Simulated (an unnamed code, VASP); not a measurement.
# Cross-check of TiTeS (1T-TiSTe 3 layers, AA) between VASP and the unnamed code, part 2 of 2

Aim: how closely do two programs agree when they are given the same cell, functional and k mesh? Of the first pair: The structure shown is the start of the unnamed-code relaxation below; VASP solves that cell, so the two are compared at the walk's first step.

VASP 6.6.1 and the unnamed code.

So far: Set-up; the unnamed code: relaxation, PBE with D3(BJ).

### 3. VASP: single point, PBE with D3(BJ), start cell, pair 1

Level of this step: PBE with D3(BJ), no spin polarisation; plane waves and PAW (Te, Ti_sv, S) (VASP).

The same cell, functional, mesh and smearing now go to VASP, with its own data sets.

Lines of VASP's logs that name or quote its potential files are left out.

Input file INCAR:

```
SYSTEM = TiTeS
PREC = Accurate
ENCUT = 400
EDIFF = 1E-06
NELM = 120
ISMEAR = -1
SIGMA = 0.05
LREAL = .FALSE.
ALGO = Normal
GGA = PE
IVDW = 12
NBANDS = 45
LASPH = .TRUE.
LORBIT = 11
LWAVE = .FALSE.
LCHARG = .FALSE.
ISIF = 2
LDIPOL = .TRUE.
IDIPOL = 3
DIPOL = 0.5 0.5 0.501
LVHAR = .TRUE.
GGA_COMPAT = .FALSE.
NELMDL = -8
KPAR = 2
```

Input file POSCAR:

```
TiTeS
1.0
    3.5800000000      0.0000000000      0.0000000000
   -1.7900000000      3.1003710000      0.0000000000
    0.0000000000      0.0000000000     63.8152480000
Te Ti S
3 3 3
Direct
    0.6666666667      0.3333333333      0.3713845945
    0.6666666667      0.3333333333      0.4735819408
    0.6666666667      0.3333333333      0.5757793028
    0.0000000000      1.0000000000      0.4019052312
    0.0000000000      1.0000000000      0.5041025932
    0.0000000000      1.0000000000      0.6062999395
    0.3333333334      0.6666666666      0.4242206972
    0.3333333334      0.6666666666      0.5264180592
    0.3333333334      0.6666666666      0.6286154055
```

Input file KPOINTS:

```
Automatic mesh
0
Gamma
12 12 1
0 0 0
```

The projector-augmented-wave data sets are Te, Ti_sv and S (PBE family, release 64).

Launch:

```
> mpirun -np 2 vasp_std
```

Numbers of over 12 decimals in the logs are rounded to 6 here.

Log:

```text
[banner, memory and clock lines left out]
running    2 mpi-ranks, on    1 nodes
 distrk:  each k-point on    1 cores,    2 groups
 distr:  one band on    1 cores,    1 groups

 POSCAR found type information on POSCAR TeTiS
 POSCAR found :  3 types and       9 ions
 LDA part: xc-table for (Slater+PW92), standard interpolation
|                                                                             |
|           W    W    AA    RRRRR   N    N  II  N    N   GGGG   !!!           |
|           W    W   A  A   R    R  NN   N  II  NN   N  G    G  !!!           |
|           W    W  A    A  R    R  N N  N  II  N N  N  G       !!!           |
|           W WW W  AAAAAA  RRRRR   N  N N  II  N  N N  G  GGG   !            |
|           WW  WW  A    A  R   R   N   NN  II  N   NN  G    G                |
|           W    W  A    A  R    R  N    N  II  N    N   GGGG   !!!           |
|                                                                             |
|     One of the lattice vectors is very long (>50 A), but AMIN is rather     |
|     large. This can spoil convergence since charge sloshing might occur     |
|     along the long lattice vector. If problems with convergence are         |
|     observed, try to decrease AMIN to a smaller value (e.g. 0.01).          |
|     Note: This warning only applies if the self-consistency cycle is        |
|     used.                                                                   |
|                                                                             |

 POSCAR, INCAR and KPOINTS ok, starting setup
 FFT: planning ... GRIDC
 FFT: planning ... GRID_SOFT
 FFT: planning ... GRID
 WAVECAR not read
 entering main loop
       N       E                     dE             d eps       ncg     rms          rms(c)
DAV:   1     0.580688901433E+03    0.58069E+03   -0.28237E+04  2086   0.105E+03
DAV:   2     0.247009075835E+02   -0.55599E+03   -0.54626E+03  2283   0.306E+02
DAV:   3    -0.534612199213E+02   -0.78162E+02   -0.77336E+02  2328   0.106E+02
DAV:   4    -0.627466558269E+02   -0.92854E+01   -0.92602E+01  2711   0.337E+01
DAV:   5    -0.634448934248E+02   -0.69824E+00   -0.69797E+00  2549   0.810E+00
DAV:   6    -0.634623039199E+02   -0.17410E-01   -0.17409E-01  2602   0.159E+00
DAV:   7    -0.634630584973E+02   -0.75458E-03   -0.75457E-03  2613   0.261E-01
DAV:   8    -0.634630716669E+02   -0.13170E-04   -0.13170E-04  2578   0.421E-02    0.223E+01
DAV:   9    -0.610126655622E+02    0.24504E+01   -0.14075E+02  2256   0.518E+01    0.262E+01
DAV:  10    -0.616408932498E+02   -0.62823E+00   -0.16223E+02  2572   0.490E+01    0.210E+01
DAV:  11    -0.121047538926E+03   -0.59407E+02   -0.10485E+03  3037   0.405E+01    0.813E+01
DAV:  12    -0.139330498945E+03   -0.18283E+02   -0.12791E+02  2000   0.295E+01    0.496E+01
DAV:  13    -0.574037211127E+02    0.81927E+02   -0.29725E+02  2523   0.351E+01    0.237E+01
DAV:  14    -0.579311852587E+02   -0.52746E+00   -0.23243E+02  2258   0.276E+01    0.165E+01
[...]
DAV:  53    -0.540250672230E+02   -0.88486E-05   -0.32797E-06  1287   0.646E-03    0.278E-02
DAV:  54    -0.540250814127E+02   -0.14190E-04   -0.54803E-06  1582   0.778E-03    0.475E-03
DAV:  55    -0.540250889013E+02   -0.74886E-05   -0.83249E-07   880   0.380E-03    0.421E-03
DAV:  56    -0.540250947162E+02   -0.58149E-05   -0.29492E-07   855   0.215E-03    0.389E-03
DAV:  57    -0.540251039490E+02   -0.92328E-05   -0.31457E-07   901   0.206E-03    0.363E-03
DAV:  58    -0.540251068087E+02   -0.28597E-05   -0.25885E-07   855   0.193E-03    0.342E-03
DAV:  59    -0.540251043530E+02    0.24557E-05   -0.63377E-07   891   0.282E-03    0.140E-03
DAV:  60    -0.540251051056E+02   -0.75255E-06   -0.14623E-07   855   0.130E-03
   1 F= -.57413024E+02 E0= -.57396636E+02  d E =-.327755E-01
```

Hardware: 2 MPI ranks of Intel Xeon Platinum 8559C (Emerald Rapids), shared host.

From OUTCAR (step 3):

```text
ion  position               nearest neighbor table
   1  0.667  0.333  0.371-   4 2.84   4 2.84   4 2.84
   2  0.667  0.333  0.474-   5 2.84   5 2.84   5 2.84
   3  0.667  0.333  0.576-   6 2.84   6 2.84   6 2.84
   4  0.000  0.000  0.402-   7 2.51   7 2.51   7 2.51   1 2.84   1 2.84   1 2.84
   5  0.000  0.000  0.504-   8 2.51   8 2.51   8 2.51   2 2.84   2 2.84   2 2.84
   6  0.000  0.000  0.606-   9 2.51   9 2.51   9 2.51   3 2.84   3 2.84   3 2.84
   7  0.333  0.667  0.424-   4 2.51   4 2.51   4 2.51
   8  0.333  0.667  0.526-   5 2.51   5 2.51   5 2.51
   9  0.333  0.667  0.629-   6 2.51   6 2.51   6 2.51

  LATTYP: Found a hexagonal cell.
 ALAT       =     3.5800000000
 C/A-ratio  =    17.8254882682

 Subroutine GETGRP returns: Found  6 space group operations
 (whereof  6 operations were pure point group operations)

The static configuration has the point symmetry C_3v.

 Found     19 irreducible k-points:

   k-points           NKPTS =     19   k-points in BZ     NKDIM =     19   number of bands    NBANDS=     45

   dimension x,y,z NGX =    24 NGY =   24 NGZ =  420
   dimension x,y,z NGXF=    48 NGYF=   48 NGZF=  840

   ENCUT  =  400.0 eV  29.40 Ry    5.42 a.u.   5.84  5.84104.07*2*pi/ulx,y,z

   NELECT =      72.0000    total number of electrons

 k-points in reciprocal lattice and weights: Automatic mesh
   0.00000000  0.00000000  0.00000000       0.007
   0.08333333  0.00000000  0.00000000       0.042
   0.16666667  0.00000000  0.00000000       0.042
   0.25000000  0.00000000  0.00000000       0.042
   0.33333333  0.00000000  0.00000000       0.042
   0.41666667 -0.00000000  0.00000000       0.042
   0.50000000  0.00000000  0.00000000       0.021
   0.08333333  0.08333333  0.00000000       0.042
   0.16666667  0.08333333  0.00000000       0.083
[...]
0.33333333  0.25000000  0.00000000       0.083
   0.33333333  0.33333333  0.00000000       0.014

 dipolmoment           0.000000      0.000000      0.057131 electrons x Angstroem

 average (electrostatic) potential at core
       1 -96.0194       2 -96.0012       3 -95.9858       4 -83.6095       5 -83.5860
       6 -83.5945       7 -93.2143       8 -93.1834       9 -93.0642

 E-fermi :  -1.7372

 k-point     1 :       0.0000    0.0000    0.0000
  band No.  band energies     occupation
    ...
     26      -4.0260      2.00000
     27      -3.9409      2.00000
     28      -3.9409      2.00000
     29      -3.6249      2.00000
     30      -2.9041      2.00000
     31      -1.3532      0.00092
     32      -1.3532      0.00092
     33      -1.3250      0.00053
     34      -1.3250      0.00053
     35      -1.3066      0.00036
    ...

 k-point     2 :       0.0833    0.0000    0.0000
  band No.  band energies     occupation
    ...
     29      -3.4183      2.00000
     30      -2.8303      2.00000
     31      -1.8537      1.82266
     32      -1.8040      1.58312
     33      -1.7523      1.14893
     34      -1.5911      0.10215
     35      -1.5547      0.05057
     36      -1.5199      0.02555
     37      -1.2076      0.00005
     38      -1.1768      0.00003
    ...

 k-point     3 :       0.1667    0.0000    0.0000
  band No.  band energies     occupation
    ...
     32      -2.8129      2.00000
     33      -2.6527      2.00000
     34      -1.9312      1.95947
     35      -1.8851      1.90121
     36      -1.8398      1.77199
     37      -1.3465      0.00081
     38      -1.3087      0.00038
     39      -1.2778      0.00020
     40      -0.6355      0.00000
     41      -0.4911      0.00000
    ...

 Edisp (eV)   -3.38792

  Total      -8.16914    -8.16914   -11.71115     0.00000     0.00000     0.00000
  in kB     -18.47845   -18.47845   -26.49042     0.00000     0.00000     0.00000
  external pressure =      -21.15 kB  Pullay stress =        0.00 kB

  energy-cutoff  :      400.00
  volume of cell :      708.31
      direct lattice vectors                 reciprocal lattice vectors
     3.580000000  0.000000000  0.000000000     0.279329609  0.161271022  0.000000000
    -1.790000000  3.100371000  0.000000000     0.000000000  0.322542044  0.000000000
     0.000000000  0.000000000 63.815248000     0.000000000  0.000000000  0.015670236

 POSITION                                       TOTAL-FORCE (eV/Angst)
 -----------------------------------------------------------------------------------
      1.79000      1.03346     23.70000        -0.000000     -0.000000      0.675854
      1.79000      1.03346     30.22175         0.000000     -0.000000      0.590249
      1.79000      1.03346     36.74350         0.000000     -0.000000      0.527635
      0.00000      0.00000     25.64768        -0.000000     -0.000000      0.894120
      0.00000      0.00000     32.16943        -0.000000     -0.000000      0.850897
      0.00000      0.00000     38.69118        -0.000000      0.000000      0.960552
      0.00000      2.06691     27.07175         0.000000     -0.000000     -1.449401
      0.00000      2.06691     33.59350         0.000000     -0.000000     -1.441529
      0.00000      2.06691     40.11525         0.000000     -0.000000     -1.608378
 -----------------------------------------------------------------------------------
    total drift:                               -0.000001     -0.000000     -0.000743

  FREE ENERGIE OF THE ION-ELECTRON SYSTEM (eV)
  ---------------------------------------------------
  free  energy   TOTEN  =       -57.4130241865 eV

  energy  without entropy=      -57.3802487045  energy(sigma->0) =      -57.39663645

 vacuum level on the upper side and lower side of the slab         3.828         2.898

 total charge
# of ion       s       p       d       tot
------------------------------------------
    1        1.393   1.957   0.037   3.387
    2        1.398   1.940   0.039   3.377
    3        1.398   1.941   0.039   3.377
    4        2.162   6.122   1.799  10.083
    5        2.162   6.123   1.797  10.082
    6        2.164   6.124   1.788  10.076
    7        1.352   2.337   0.000   3.689
    8        1.352   2.338   0.000   3.690
    9        1.353   2.331   0.000   3.684
--------------------------------------------------
tot         14.734  31.212   5.498  51.444

[... 3 further parts left out ...]
```

This run has no spin polarisation, so a moment on Ti, if there is one, isn't seen.

### 4. Comparison

Known differences besides the potentials themselves: the unnamed code cuts the interaction across the vacuum, VASP repeats the sheet with a dipole correction (LDIPOL); the data sets hold 102 valence electrons in the unnamed code (on its default PAW (the set named soft_2) files) and 72 in VASP; the cutoff is 420 eV in the unnamed code and 400 eV in VASP. Total energies have different zeros and are not compared.

Forces (eV/Å; atoms numbered as in POSCAR):

| atom | unnamed code x, y, z | VASP x, y, z |
| --- | --- | --- |
| Te1 | 0.000, 0.000, 0.691 | 0.000, 0.000, 0.676 |
| Te2 | 0.000, 0.000, 0.605 | 0.000, 0.000, 0.590 |
| Te3 | 0.000, 0.000, 0.542 | 0.000, 0.000, 0.528 |
| Ti4 | 0.000, 0.000, 0.891 | 0.000, 0.000, 0.894 |
| Ti5 | 0.000, 0.000, 0.848 | 0.000, 0.000, 0.851 |
| Ti6 | 0.000, 0.000, 0.960 | 0.000, 0.000, 0.961 |
| S7 | 0.000, 0.000, -1.461 | 0.000, 0.000, -1.449 |
| S8 | 0.000, 0.000, -1.453 | 0.000, 0.000, -1.442 |
| S9 | 0.000, 0.000, -1.622 | 0.000, 0.000, -1.608 |

The forces differ by 6.4 meV/Å r.m.s., which is 1.0 % of the r.m.s. force of 0.618 eV/Å (both taken over all components). Where the cell holds vacuum, a pressure given here is an average over it and none of the material.

### 5. The unnamed code: relaxation, PBE with D3(BJ)

This run makes the geometry at which the two programs are then compared.

The structure compared here is the end of the unnamed-code relaxation.

This is the run of step 2 again, met here at its other cell.

### 6. VASP: single point, PBE with D3(BJ), relaxed cell, pair 2

The same cell, functional, mesh and smearing now go to VASP, with its own data sets.

INCAR is that of step 3.

Input file POSCAR:

```
TiTeS
1.0
    3.5219816187      0.0000000000      0.0000000000
   -1.7609908094      3.0501255535      0.0000000000
    0.0000000000      0.0000000000     63.8152479852
Te Ti S
3 3 3
Direct
    0.6666666667      0.3333333333      0.3789631901
    0.6666666667      0.3333333333      0.4749702604
    0.6666666667      0.3333333333      0.5708475241
    0.0000000000      1.0000000000      0.4087919604
    0.0000000000      1.0000000000      0.5046724700
    0.0000000000      1.0000000000      0.6007040306
    0.3333333334      0.6666666666      0.4285630474
    0.3333333334      0.6666666666      0.5244652617
    0.3333333334      0.6666666666      0.6203300217
```

KPOINTS is that of step 3.

Launch:

```
> mpirun -np 2 vasp_std
```

Log:

```text
[banner, memory and clock lines left out]
running    2 mpi-ranks, on    1 nodes
[...]
LDA part: xc-table for (Slater+PW92), standard interpolation
 [... a notice as in an earlier step ...]

 POSCAR, INCAR and KPOINTS ok, starting setup
[...]
entering main loop
       N       E                     dE             d eps       ncg     rms          rms(c)
DAV:   1     0.592095295367E+03    0.59210E+03   -0.28502E+04  2118   0.105E+03
DAV:   2     0.263088606096E+02   -0.56579E+03   -0.55625E+03  2259   0.309E+02
DAV:   3    -0.520882386140E+02   -0.78397E+02   -0.77679E+02  2368   0.108E+02
DAV:   4    -0.616081863072E+02   -0.95199E+01   -0.94810E+01  2748   0.341E+01
[...]
DAV:  41    -0.543333638361E+02    0.12525E-04   -0.42644E-05  2191   0.220E-02    0.674E-02
DAV:  42    -0.543333624907E+02    0.13454E-05   -0.41692E-06  1672   0.784E-03    0.620E-02
DAV:  43    -0.543333616957E+02    0.79502E-06   -0.54842E-07   865   0.342E-03
   1 F= -.58028240E+02 E0= -.58012121E+02  d E =-.322381E-01
```

From OUTCAR (step 6):

```text
 Edisp (eV)   -3.69488

  Total      -0.12551    -0.12551     0.00046     0.00000     0.00000    -0.00000
  in kB      -0.29334    -0.29334     0.00108     0.00000     0.00000    -0.00000
  external pressure =       -0.20 kB  Pullay stress =        0.00 kB

 POSITION                                       TOTAL-FORCE (eV/Angst)
 -----------------------------------------------------------------------------------
      1.76099      1.01671     24.18363         0.000000     -0.000000     -0.008771
      1.76099      1.01671     30.31034        -0.000000      0.000000     -0.017535
      1.76099      1.01671     36.42878        -0.000000      0.000000     -0.010289
      0.00000      0.00000     26.08716        -0.000000      0.000000     -0.006202
      0.00000      0.00000     32.20580         0.000000     -0.000000      0.000739
      0.00000      0.00000     38.33408         0.000000      0.000000     -0.004691
      0.00000      2.03342     27.34886        -0.000000      0.000000      0.015702
      0.00000      2.03342     33.46888         0.000000      0.000000      0.016659
      0.00000      2.03342     39.58651        -0.000000     -0.000000      0.014388
 -----------------------------------------------------------------------------------
    total drift:                               -0.000000     -0.000000     -0.001623

  FREE ENERGIE OF THE ION-ELECTRON SYSTEM (eV)
  ---------------------------------------------------
  free  energy   TOTEN  =       -58.0282398199 eV

  energy  without entropy=      -57.9960017396  energy(sigma->0) =      -58.01212078

[... 1 part as in an earlier step ...]

[... 2 further parts left out ...]
[key lines of the parts left out:]
E-fermi :  -1.4368
```

### 7. Differences

What differs besides the data sets and the points named for the pairs above, as far as they apply: the data sets hold 102 valence electrons in the unnamed code (on its default PAW (the set named soft_2) files) and 72 in VASP. Total energies have different zeros and are not compared.

The largest component of a force difference here is 17 meV/Å. VASP's last cycles still show a density residual of 6e-03, so its state may not be settled. Where the cell holds vacuum, a pressure given here is an average over it and none of the material.

### 8. Outcome

```yaml
r_m_s_force_difference_single_point_pbe_with_d3_bj_start_cell_pair_1: 1.0 % of the r.m.s. force
r_m_s_force_difference_single_point_pbe_with_d3_bj_relaxed_cell_pair_2: 6.6 meV/Å
```

**Reading.** The r.m.s. force difference is 6.6 meV/Å (single point, PBE with D3(BJ), relaxed cell, pair 2), within the 12 meV/Å picked in this series as the mark of a large difference. The data sets hold unlike numbers of valence electrons (102 in the unnamed code and 72 in VASP), so part of the differences may come from the potentials. Such differences can come from data sets, numerical settings and the points named under the comparisons, not from the functional's error against experiment.

[Lines on the potential files, build, host, timing and source positions are cut from VASP's logs without a mark.]

[Logs are printed without paths, hosts, clocks, repeated set-up lines and the standing remarks that a program may print on its own settings, such as how far it seeks lower states.]

[Hosts, paths, dates, database ids (printed as entryN), source tags and the programs' standing remarks are cut or masked in the printed files.]

[VASP runs that did not converge can be left out without a line of their own.]
